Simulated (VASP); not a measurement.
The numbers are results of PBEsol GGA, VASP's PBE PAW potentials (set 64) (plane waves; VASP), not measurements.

VASP ran on this input.

KPOINTS:
```
Automatic mesh
0
Gamma
13 13 13
0 0 0
```

**INCAR**
```
! general
SYSTEM  = TaC
PREC    = Accurate
ENCUT   = 530   ! plane-wave cut-off (eV)
LREAL   = .False.   ! projection in real space or not
LASPH   = .True.   ! aspherical one-centre terms

! electronic loop
EDIFF   = 1E-6   ! SCF stop (eV)
NELM    = 100
ALGO    = Normal
LMAXMIX = 6

! smearing
ISMEAR  = 1
SIGMA   = 0.1

! functional
GGA     = PS   ! PBEsol

! ions
IBRION  = 2   ! conjugate gradients
NSW     = 60   ! most ionic steps
ISIF    = 3
EDIFFG  = -0.01   ! ionic stop

! output
LWAVE   = .False.
LCHARG  = .False.
```

POSCAR:
```
TaC
1
    0.0000000000     2.2300000000     2.2300000000
    2.2300000000     0.0000000000     2.2300000000
    2.2300000000     2.2300000000     0.0000000000
Ta C
1 1
Direct
  0.0000000000   0.0000000000   0.0000000000
  0.5000000000   0.5000000000   0.5000000000
```

POTCAR, in this order: Ta_pv C (PBE.64 set). Program: vasp_std.

Output of the run:

**OSZICAR**
```
       N       E                     dE             d eps       ncg     rms          rms(c)
DAV:   1     0.778409019594E+02    0.77841E+02   -0.84317E+03  1848   0.136E+03
DAV:   2    -0.234772947041E+02   -0.10132E+03   -0.97402E+02  2098   0.322E+02
DAV:   3    -0.267272411481E+02   -0.32499E+01   -0.31986E+01  2404   0.516E+01
DAV:   4    -0.267714020348E+02   -0.44161E-01   -0.44014E-01  2128   0.558E+00
DAV:   5    -0.267721707600E+02   -0.76873E-03   -0.76804E-03  2404   0.577E-01    0.252E+01
DAV:   6    -0.236238728564E+02    0.31483E+01   -0.14685E+01  2024   0.307E+01    0.987E+00
DAV:   7    -0.235555664828E+02    0.68306E-01   -0.31090E-01  2040   0.506E+00    0.586E+00
DAV:   8    -0.235257404064E+02    0.29826E-01   -0.72581E-02  1991   0.245E+00    0.354E-01
DAV:   9    -0.235245435825E+02    0.11968E-02   -0.10053E-02  2102   0.652E-01    0.180E-01
DAV:  10    -0.235242788321E+02    0.26475E-03   -0.15486E-03  2073   0.370E-01    0.272E-02
DAV:  11    -0.235242694554E+02    0.93766E-05   -0.48226E-05  2157   0.775E-02    0.169E-02
DAV:  12    -0.235242680596E+02    0.13958E-05   -0.62762E-06  2149   0.255E-02    0.664E-03
DAV:  13    -0.235242679364E+02    0.12320E-06   -0.24642E-07  1017   0.635E-03
   1 F= -.23524268E+02 E0= -.23524128E+02  d E =-.235243E+02
       N       E                     dE             d eps       ncg     rms          rms(c)
DAV:   1    -0.235970275852E+02   -0.72760E-01   -0.30400E+00  1863   0.250E+01    0.352E+00
DAV:   2    -0.235282592611E+02    0.68768E-01   -0.10101E-01  1872   0.427E+00    0.130E+00
DAV:   3    -0.235102093949E+02    0.18050E-01   -0.36950E-02  1962   0.230E+00    0.181E-01
DAV:   4    -0.235096417871E+02    0.56761E-03   -0.19266E-03  2212   0.532E-01    0.170E-01
DAV:   5    -0.235097054481E+02   -0.63661E-04   -0.18294E-04  2163   0.136E-01    0.173E-02
DAV:   6    -0.235097064159E+02   -0.96775E-06   -0.61405E-06  2110   0.289E-02
   2 F= -.23509706E+02 E0= -.23509568E+02  d E =0.145615E-01
       N       E                     dE             d eps       ncg     rms          rms(c)
DAV:   1    -0.235711966433E+02   -0.61491E-01   -0.15564E+00  1860   0.182E+01    0.248E+00
DAV:   2    -0.235363598460E+02    0.34837E-01   -0.52954E-02  1878   0.301E+00    0.909E-01
DAV:   3    -0.235276264114E+02    0.87334E-02   -0.17555E-02  1974   0.151E+00    0.133E-01
DAV:   4    -0.235272369708E+02    0.38944E-03   -0.12270E-03  2224   0.432E-01    0.114E-01
DAV:   5    -0.235272567316E+02   -0.19761E-04   -0.94819E-05  2164   0.978E-02    0.129E-02
DAV:   6    -0.235272565200E+02    0.21155E-06   -0.36785E-06  2041   0.208E-02
   3 F= -.23527257E+02 E0= -.23527116E+02  d E =-.298858E-02
```

OUTCAR:
```
------------------------ aborting loop because EDIFF is reached ----------------------------------------
  FORCE on cell =-STRESS in cart. coord.  units (eV):
  Direction    XX          YY          ZZ          XY          YZ          ZX
  --------------------------------------------------------------------------------------
  Total       -0.0036226     -0.0036226     -0.0036226      0.0000000      0.0000000      0.0000000
  in kB       -0.2646310     -0.2646310     -0.2646310      0.0000000      0.0000000      0.0000000
  external PRESSURE =      -0.2646310 kB  Pullay stress =       0.0000000 kB
  volume of cell :       21.93
      direct lattice vectors                 reciprocal lattice vectors
    -0.000000000  2.221698044  2.221698044    -0.225053086  0.225053086  0.225053086
     2.221698044 -0.000000000  2.221698044     0.225053086 -0.225053086  0.225053086
     2.221698044  2.221698044  0.000000000     0.225053086  0.225053086 -0.225053086
  FREE ENERGIE OF THE ION-ELECTRON SYSTEM (eV)
  ---------------------------------------------------
  free  energy   TOTEN  =       -23.5272565200 eV

  energy  without entropy=      -23.5268348460  energy(sigma->0) =      -23.52711596

 reached required accuracy - stopping structural energy minimisation
```
(Selected blocks of OUTCAR.)

### CONTCAR
```
TaC
   1.00000000000000
    -0.0000000000000000    2.2216980436507092    2.2216980436507092
     2.2216980436507092   -0.0000000000000000    2.2216980436507092
     2.2216980436507092    2.2216980436507092    0.0000000000000000
  Ta              C
     1     1
Direct
     0.0000000000000000    0.0000000000000000    0.0000000000000000
     0.5000000000000000    0.5000000000000000    0.5000000000000000
```

**OUTCAR**
```
 val. band max:        8.2960195689   @ k =   0.3846   0.1538   0.0769

 cond. band min:       8.3357610415   @ k =   0.0769   0.0000   0.0000


 Fermi energy:         8.3106955196

 k-point     1 :       0.0000    0.0000    0.0000
  band No.  band energies     occupation
      1     -26.6546      2.00000
      2     -26.6546      2.00000
      3     -26.6546      2.00000
      4      -6.5201      2.00000
      5       6.9459      2.00000
      6       6.9459      2.00000
      7       6.9459      2.00000
      8       7.8823      2.00000
      9       7.8823      2.00000
     10       7.8823      2.00000
     11       8.9666     -0.00000

 k-point     2 :       0.0769    0.0000    0.0000
  band No.  band energies     occupation
      1     -26.6999      2.00000
      2     -26.6591      2.00000
      3     -26.6591      2.00000
      4      -6.3497      2.00000
      5       6.1405      2.00000
      6       6.5412      2.00000
      7       6.5412      2.00000
      8       7.4574      2.00000
      9       7.4574      2.00000
     10       8.3358      0.59017
     11      10.1330     -0.00000

 k-point     3 :       0.1538    0.0000    0.0000
  band No.  band energies     occupation
      1     -26.8235      2.00000
      2     -26.6716      2.00000
      3     -26.6716      2.00000
      4      -5.8590      2.00000
      5       4.8144      2.00000
      6       5.4231      2.00000
      7       5.4231      2.00000
      8       7.8171      2.00000
      9       7.8171      2.00000
     10       8.8052     -0.00000
     11      11.8757      0.00000

 k-point     4 :       0.2308    0.0000    0.0000
  band No.  band energies     occupation
      1     -26.9931      2.00000
      2     -26.6892      2.00000
      3     -26.6892      2.00000
      4      -5.1038      2.00000
      5       3.4120      2.00000
      6       4.4136      2.00000
      7       4.4136      2.00000
      8       8.5256     -0.00959
      9       8.5256     -0.00959
...
```

Unless said otherwise, spin-orbit coupling is left out, though it shifts the bands of the heavy elements here.

The compound is TaC in the rock salt structure. This run relaxes it. Symmetry was kept, so distortions that lower it aren't found. The electron count is odd and the run is not spin-polarised, which forces a metal.
